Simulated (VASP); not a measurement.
**GaN(110): relaxation, ionisation energy and affinity**

Where do the bulk band edges lie against the vacuum outside GaN(110)? The cell is generated by rule, not measured, and may not be a known phase.

Method: r2SCAN; plane waves and PAW (Ga, N), in the first sound run; inputs show where later runs differ, in VASP 6.6.1.

## 1. Starting point

Symmetry: F-43m, No. 216, cubic system. The conventional cell has a = 4.520 Å, b = 4.520 Å, c = 4.520 Å, α = 90.00°, β = 90.00°, γ = 90.00°. Ga has 4 N at 1.96 Å nearest. Nearest to N lie 4 Ga at 1.96 Å. Farther neighbours and most contacts between anions are not listed.

As a file:

```
Ga N
1.0
     0.00000    2.26000    2.26000
     2.26000    0.00000    2.26000
     2.26000    2.26000    0.00000
Ga N
1 1
Direct
  0.00000 0.00000 0.00000
  0.25000 0.25000 0.25000
```

## 2. Relaxing the bulk crystal

First cell and atoms are relaxed at a raised cutoff, so that later runs start from this functional's own cell.

INCAR reads:

```
SYSTEM = GaN
PREC = Accurate
ENCUT = 520
EDIFF = 1E-06
NELM = 120
ISMEAR = 0
SIGMA = 0.03
LREAL = .FALSE.
ALGO = Normal
METAGGA = R2SCAN
LASPH = .TRUE.
NBANDS = 10
LORBIT = 11
LWAVE = .FALSE.
LCHARG = .FALSE.
KPAR = 4
IBRION = 2
NSW = 40
ISIF = 3
EDIFFG = -0.02
POTIM = 0.4
```

POSCAR reads:

```
GaN
1.0
    0.0000000000      2.2600000000      2.2600000000
    2.2600000000      0.0000000000      2.2600000000
    2.2600000000      2.2600000000      0.0000000000
Ga N
1 1
Direct
    0.0000000000      0.0000000000      0.0000000000
    0.2500000000      0.2500000000      0.2500000000
```

KPOINTS reads:

```
Automatic mesh
0
Gamma
7 7 7
0 0 0
```

Potentials, in the order of the species: Ga and N (PBE family, release 64).

Command:

```bash
mpirun -np 4 vasp_std
```

Log:

```text
[banner, memory and clock lines left out]
running    4 mpi-ranks, on    1 nodes
 distrk:  each k-point on    1 cores,    4 groups
 distr:  one band on    1 cores,    1 groups

 POSCAR found type information on POSCAR GaN
 POSCAR found :  2 types and       2 ions
|                                                                             |
|               ----> ADVICE to this user running VASP <----                  |
|                                                                             |
|     You enforced a specific xc type in the INCAR file but a different       |
|     [... a line on the potential file left out ...]
|     I HOPE YOU KNOW WHAT YOU ARE DOING!                                     |
|                                                                             |

 LDA part: xc-table for (None), standard interpolation
 POSCAR, INCAR and KPOINTS ok, starting setup
 FFT: planning ... GRIDC
 FFT: planning ... GRID_SOFT
 FFT: planning ... GRID
 WAVECAR not read
 entering main loop
       N       E                     dE             d eps       ncg     rms          rms(c)
DAV:   1     0.580661319004E+01    0.58066E+01   -0.46482E+03   400   0.768E+02
DAV:   2    -0.244221591243E+02   -0.30229E+02   -0.29077E+02   528   0.145E+02
DAV:   3    -0.254989081838E+02   -0.10767E+01   -0.10751E+01   462   0.279E+01
DAV:   4    -0.255022055145E+02   -0.32973E-02   -0.32972E-02   442   0.172E+00
DAV:   5    -0.255022145524E+02   -0.90379E-05   -0.90377E-05   458   0.897E-02    0.870E+00
DAV:   6    -0.218733323928E+02    0.36289E+01   -0.78519E+00   420   0.146E+01    0.380E+00
DAV:   7    -0.219447871961E+02   -0.71455E-01   -0.22613E-01   422   0.365E+00    0.221E+00
DAV:   8    -0.219388331452E+02    0.59541E-02   -0.29392E-02   422   0.165E+00    0.289E-01
DAV:   9    -0.219379504341E+02    0.88271E-03   -0.48457E-03   460   0.391E-01    0.107E-01
DAV:  10    -0.219380530250E+02   -0.10259E-03   -0.21668E-04   430   0.134E-01    0.152E-02
DAV:  11    -0.219380547616E+02   -0.17367E-05   -0.38607E-06   470   0.212E-02    0.546E-03
DAV:  12    -0.219380552619E+02   -0.50028E-06   -0.36951E-07   264   0.489E-03
   1 F= -.21938055E+02 E0= -.21938055E+02  d E =-.219381E+02
 curvature:   0.00 expect dE= 0.000E+00 dE for cont linesearch  0.000E+00
 trial: gam= 0.00000 g(F)=  0.116E-47 g(S)=  0.827E-03 ort = 0.000E+00 (trialstep = 0.100E+01)
 search vector abs. value=  0.827E-03
 bond charge predicted
       N       E                     dE             d eps       ncg     rms          rms(c)
DAV:   1    -0.219392274195E+02   -0.11727E-02   -0.26407E-02   426   0.122E+00    0.229E-01
DAV:   2    -0.219381595799E+02    0.10678E-02   -0.64342E-03   422   0.450E-01    0.626E-02
DAV:   3    -0.219381511077E+02    0.84722E-05   -0.14395E-04   414   0.110E-01    0.322E-02
DAV:   4    -0.219381394844E+02    0.11623E-04   -0.13899E-05   440   0.270E-02    0.683E-03
DAV:   5    -0.219381382592E+02    0.12252E-05   -0.19494E-06   338   0.910E-03    0.410E-03
DAV:   6    -0.219381382599E+02   -0.64631E-09   -0.28847E-07   228   0.408E-03
   2 F= -.21938138E+02 E0= -.21938138E+02  d E =-.829980E-04
 trial-energy change:   -0.000083  1 .order   -0.000085   -0.000827    0.000657
 step:   0.5573(harm=  0.5573)  dis= 0.00000  next Energy=   -21.938286 (dE=-0.230E-03)
 bond charge predicted
       N       E                     dE             d eps       ncg     rms          rms(c)
DAV:   1    -0.219384921046E+02   -0.35385E-03   -0.51363E-03   420   0.540E-01    0.102E-01
DAV:   2    -0.219382870300E+02    0.20507E-03   -0.12514E-03   416   0.199E-01    0.279E-02
DAV:   3    -0.219382852543E+02    0.17757E-05   -0.28510E-05   420   0.489E-02    0.143E-02
DAV:   4    -0.219382839003E+02    0.13540E-05   -0.27183E-06   426   0.119E-02    0.305E-03
DAV:   5    -0.219382839930E+02   -0.92728E-07   -0.37603E-07   218   0.404E-03
   3 F= -.21938284E+02 E0= -.21938284E+02  d E =-.228731E-03
 curvature:  -0.28 expect dE=-0.651E-08 dE for cont linesearch -0.651E-08
 trial: gam=-0.00529 g(F)=  0.314E-46 g(S)=  0.234E-07 ort = 0.439E-05 (trialstep = 0.911E+00)
 search vector abs. value=  0.101E-09
 reached required accuracy - stopping structural energy minimisation
```

Elapsed: 19 s, on 4 MPI ranks of AMD EPYC 7R43, shared host; peak memory 0.43 GiB; 73 s of CPU time.

Lines that name or quote the potential files are left out of all logs, and their timing lines are given in words.

OUTCAR, selected parts (step 2):

```text
ion  position               nearest neighbor table
   1  0.000  0.000  0.000-   2 1.96   2 1.96   2 1.96   2 1.96
   2  0.250  0.250  0.250-   1 1.96   1 1.96   1 1.96   1 1.96

  LATTYP: Found a face centered cubic cell.
 ALAT       =     4.5200000000

 Subroutine GETGRP returns: Found 24 space group operations
 (whereof 24 operations were pure point group operations)

The static configuration has the point symmetry T_d .

 Found     20 irreducible k-points:

   k-points           NKPTS =     20   k-points in BZ     NKDIM =     20   number of bands    NBANDS=     10

   dimension x,y,z NGX =    24 NGY =   24 NGZ =   24
   dimension x,y,z NGXF=    48 NGYF=   48 NGZF=   48

   ENCUT  =  520.0 eV  38.22 Ry    6.18 a.u.   5.94  5.94  5.94*2*pi/ulx,y,z

   NELECT =       8.0000    total number of electrons

 k-points in reciprocal lattice and weights: Automatic mesh
   0.00000000  0.00000000  0.00000000       0.003
   0.14285714  0.00000000  0.00000000       0.023
   0.28571429  0.00000000  0.00000000       0.023
   0.42857143  0.00000000  0.00000000       0.023
   0.14285714  0.14285714  0.00000000       0.017
   0.28571429  0.14285714  0.00000000       0.070
   0.42857143  0.14285714  0.00000000       0.070
  -0.42857143  0.14285714  0.00000000       0.070
  -0.28571429  0.14285714  0.00000000       0.070
[...]
-0.42857143  0.42857143  0.14285714       0.070
  -0.28571429  0.42857143  0.14285714       0.070

 average (electrostatic) potential at core
       1 -16.3275       2 -67.3259

 E-fermi :   2.7731

 k-point     1 :       0.0000    0.0000    0.0000
  band No.  band energies     occupation
      1     -14.0053      2.00000
      2       2.5401      2.00000
      3       2.5401      2.00000
      4       2.5401      2.00000
      5       4.7149      0.00000
      6      13.5811      0.00000
      7      13.5811      0.00000
      8      13.5811      0.00000
      9      20.9883      0.00000
    ...

 k-point     2 :       0.1429    0.0000    0.0000
  band No.  band energies     occupation
      1     -13.6966      2.00000
      2       0.6559      2.00000
      3       2.3335      2.00000
      4       2.3335      2.00000
      5       6.0852      0.00000
      6      12.7163      0.00000
      7      13.8778      0.00000
      8      13.8778      0.00000
      9      20.0924      0.00000
    ...

 k-point     3 :       0.2857    0.0000    0.0000
  band No.  band energies     occupation
      1     -12.8620      2.00000
      2      -2.0921      2.00000
      3       1.9162      2.00000
      4       1.9162      2.00000
      5       7.3582      0.00000
      6      11.9522      0.00000
      7      13.9816      0.00000
      8      13.9816      0.00000
      9      19.0739      0.00000
    ...

  Total        0.0006351      0.0006351      0.0006351     -0.0000000      0.0000000      0.0000000
  in kB        0.0439089      0.0439089      0.0439089     -0.0000000      0.0000000      0.0000000
  external PRESSURE =       0.0439089 kB  Pullay stress =       0.0000000 kB

  energy-cutoff  :      520.00
  volume of cell :       23.18
      direct lattice vectors                 reciprocal lattice vectors
     0.000000000  2.262904675  2.262904675    -0.220954955  0.220954955  0.220954955
     2.262904675 -0.000000000  2.262904675     0.220954955 -0.220954955  0.220954955
     2.262904675  2.262904675 -0.000000000     0.220954955  0.220954955 -0.220954955

 POSITION                                       TOTAL-FORCE (eV/Angst)
 -----------------------------------------------------------------------------------
      0.00000      0.00000     -0.00000         0.000000      0.000000      0.000000
      1.13145      1.13145      1.13145        -0.000000     -0.000000     -0.000000
 -----------------------------------------------------------------------------------
    total drift:                                0.000000      0.000000      0.000000

  FREE ENERGIE OF THE ION-ELECTRON SYSTEM (eV)
  ---------------------------------------------------
  free  energy   TOTEN  =       -21.9382839930 eV

  energy  without entropy=      -21.9382839930  energy(sigma->0) =      -21.93828399

 reached required accuracy - stopping structural energy minimisation

 total charge
# of ion       s       p       d       tot
------------------------------------------
    1        1.003   1.425   0.404   2.832
    2        1.234   2.525   0.000   3.758
--------------------------------------------------
tot          2.236   3.950   0.404   6.590

[... 3 further parts left out ...]
```

The PAW data sets were made with PBE, which is usual practice but a small mismatch for other functionals. The data set Ga keeps the semicore shell frozen, which is cheaper and a little less accurate. The run keeps the 24 symmetry operations of its start, so it cannot find a distortion of lower symmetry.

The steps of the relaxation:

```
step  energy less that of the first step (eV)  largest force (eV/Å)  pressure (GPa)  volume (Å³)
   1                                   0.0000                0.0000            0.83        23.09
   2                                  -0.0001                0.0000           -0.65        23.25
   3                                  -0.0002                0.0000            0.00        23.18
```

```
conventional cell, symmetrised  before  after  change
                         a (Å)   4.520  4.526  +0.1 %
                         b (Å)   4.520  4.526  +0.1 %
                         c (Å)   4.520  4.526  +0.1 %
              volume (Å³/atom)   11.54  11.59  +0.4 %
```

Final coordinates:

```xyz
2
Lattice="0.0000 2.2629 2.2629 2.2629 0.0000 2.2629 2.2629 2.2629 0.0000" Properties=species:S:1:pos:R:3 pbc="T T T"
Ga    0.0000    0.0000    0.0000
N     1.1315    1.1315    1.1315
```

This step gave:

* electronic cycles: 23
* electrons: 8
* free energy (TOTEN): -21.94 eV
* Fermi energy: 2.773 eV

The run ended after 3 ionic steps, 0.000 eV below its first step, once forces and stress met EDIFFG = -0.02.

## 3. Band edges of the bulk

A static bulk run at the slab's cutoff gives the band edges and the core potentials that tie them to the slab.

INCAR reads:

```
SYSTEM = GaN
PREC = Normal
ENCUT = 440
EDIFF = 1E-06
NELM = 120
ISMEAR = 0
SIGMA = 0.03
LREAL = .FALSE.
ALGO = Normal
METAGGA = R2SCAN
LASPH = .TRUE.
NBANDS = 10
LORBIT = 11
LWAVE = .FALSE.
LCHARG = .FALSE.
KPAR = 4
```

POSCAR reads:

```
GaN
1.0
    0.0000000000      2.2629046751      2.2629046751
    2.2629046751      0.0000000000      2.2629046751
    2.2629046751      2.2629046751      0.0000000000
Ga N
1 1
Direct
    0.0000000000      0.0000000000      0.0000000000
    0.2500000000      0.2500000000      0.2500000000
```

KPOINTS reads:

```
Automatic mesh
0
Gamma
17 17 17
0 0 0
```

Command:

```bash
mpirun -np 4 vasp_std
```

Log:

```text
[banner, memory and clock lines left out]
running    4 mpi-ranks, on    1 nodes
 distrk:  each k-point on    1 cores,    4 groups
 distr:  one band on    1 cores,    1 groups

 POSCAR found type information on POSCAR GaN
 POSCAR found :  2 types and       2 ions
 [... a notice as in an earlier step ...]

 LDA part: xc-table for (None), standard interpolation
 POSCAR, INCAR and KPOINTS ok, starting setup
 FFT: planning ... GRIDC
 FFT: planning ... GRID_SOFT
 FFT: planning ... GRID
 WAVECAR not read
 entering main loop
       N       E                     dE             d eps       ncg     rms          rms(c)
DAV:   1     0.203812611172E+01    0.20381E+01   -0.43437E+03  3340   0.683E+02
DAV:   2    -0.247353763634E+02   -0.26774E+02   -0.26032E+02  4280   0.132E+02
DAV:   3    -0.254812622607E+02   -0.74589E+00   -0.74490E+00  3826   0.224E+01
DAV:   4    -0.254834465911E+02   -0.21843E-02   -0.21842E-02  3736   0.139E+00
DAV:   5    -0.254834530782E+02   -0.64870E-05   -0.64870E-05  3804   0.711E-02    0.863E+00
DAV:   6    -0.218710784383E+02    0.36124E+01   -0.78093E+00  3412   0.143E+01    0.380E+00
DAV:   7    -0.219424052137E+02   -0.71327E-01   -0.21604E-01  3630   0.351E+00    0.221E+00
DAV:   8    -0.219378098345E+02    0.45954E-02   -0.28950E-02  3494   0.156E+00    0.276E-01
DAV:   9    -0.219370261062E+02    0.78373E-03   -0.45920E-03  3832   0.358E-01    0.107E-01
DAV:  10    -0.219371794095E+02   -0.15330E-03   -0.20303E-04  3544   0.122E-01    0.156E-02
DAV:  11    -0.219371891500E+02   -0.97405E-05   -0.39618E-06  3838   0.208E-02    0.572E-03
DAV:  12    -0.219371906475E+02   -0.14975E-05   -0.34847E-07  2196   0.430E-03    0.121E-03
DAV:  13    -0.219371907595E+02   -0.11200E-06   -0.11161E-07  1972   0.214E-03
   1 F= -.21937191E+02 E0= -.21937191E+02  d E =-.371007E-29
```

The job ended after 14 s (4 MPI ranks; peak memory 0.46 GiB).

Parts of OUTCAR (step 3):

```text
  LATTYP: Found a face centered cubic cell.
 ALAT       =     4.5258093502

The static configuration has the point symmetry T_d .

 Found    165 irreducible k-points:

   k-points           NKPTS =    165   k-points in BZ     NKDIM =    165   number of bands    NBANDS=     10

   dimension x,y,z NGX =    16 NGY =   16 NGZ =   16
   dimension x,y,z NGXF=    32 NGYF=   32 NGZF=   32

   ENCUT  =  440.0 eV  32.34 Ry    5.69 a.u.   5.47  5.47  5.47*2*pi/ulx,y,z

   NELECT =       8.0000    total number of electrons

 E-fermi :   2.7606

 k-point     1 :       0.0000    0.0000    0.0000
  band No.  band energies     occupation
      1     -14.0090      2.00000
      2       2.5347      2.00000
      3       2.5358      2.00000
      4       2.5358      2.00000
      5       4.7125      0.00000
      6      13.5812      0.00000
      7      13.5812      0.00000
      8      13.5812      0.00000
      9      20.9880      0.00000
    ...

 k-point     2 :       0.0588    0.0000    0.0000
  band No.  band energies     occupation
      1     -13.9556      2.00000
      2       2.0779      2.00000
      3       2.4977      2.00000
      4       2.4987      2.00000
      5       5.0865      0.00000
      6      13.3844      0.00000
      7      13.6444      0.00000
      8      13.6445      0.00000
      9      21.1303      0.00000
    ...

  Total       -0.1772122     -0.1772122     -0.1772122      0.0000000      0.0000000      0.0000000
  in kB      -12.2511081    -12.2511081    -12.2511081      0.0000000      0.0000000      0.0000000
  external PRESSURE =     -12.2511081 kB  Pullay stress =       0.0000000 kB

  energy-cutoff  :      440.00
  volume of cell :       23.18
      direct lattice vectors                 reciprocal lattice vectors
     0.000000000  2.262904675  2.262904675    -0.220954955  0.220954955  0.220954955
     2.262904675  0.000000000  2.262904675     0.220954955 -0.220954955  0.220954955
     2.262904675  2.262904675  0.000000000     0.220954955  0.220954955 -0.220954955

 POSITION                                       TOTAL-FORCE (eV/Angst)
 -----------------------------------------------------------------------------------
      0.00000      0.00000      0.00000        -0.000000     -0.000000     -0.000000
      1.13145      1.13145      1.13145         0.000000      0.000000      0.000000
 -----------------------------------------------------------------------------------
    total drift:                               -0.000008     -0.000008     -0.000011

  FREE ENERGIE OF THE ION-ELECTRON SYSTEM (eV)
  ---------------------------------------------------
  free  energy   TOTEN  =       -21.9371907595 eV

  energy  without entropy=      -21.9371907595  energy(sigma->0) =      -21.93719076

 total charge
# of ion       s       p       d       tot
------------------------------------------
    1        1.003   1.425   0.404   2.833
    2        1.241   2.498   0.000   3.738
--------------------------------------------------
tot          2.244   3.923   0.404   6.571

[... 2 parts as in an earlier step ...]

[... 6 further parts left out ...]
```

The gap is read on the k-mesh alone, so it is an upper bound where the band edges lie off the mesh.

This step gave:

| Quantity | Value |
| --- | --- |
| electronic cycles | 13 |
| Fermi energy | 2.761 eV |
| metallic | no |
| gap on the k-mesh | 2.177 eV |
| least direct gap on the k-mesh | 2.177 eV |

[end of part 1 of 3]

[Lines on the potential files, build, host, timing and source positions are cut from VASP's logs without a mark.]

[Logs are printed without paths, hosts, clocks, repeated set-up lines and the standing remarks that a program may print on its own settings, such as how far it seeks lower states.]

[Hosts, paths, dates, database ids (printed as entryN), source tags and the programs' standing remarks are cut or masked in the printed files.]

[Runs that stopped without an error message from VASP are left out.]

[In band tables of VASP the shares of atoms and orbitals are scaled to a sum of 1 inside the atoms' spheres.]
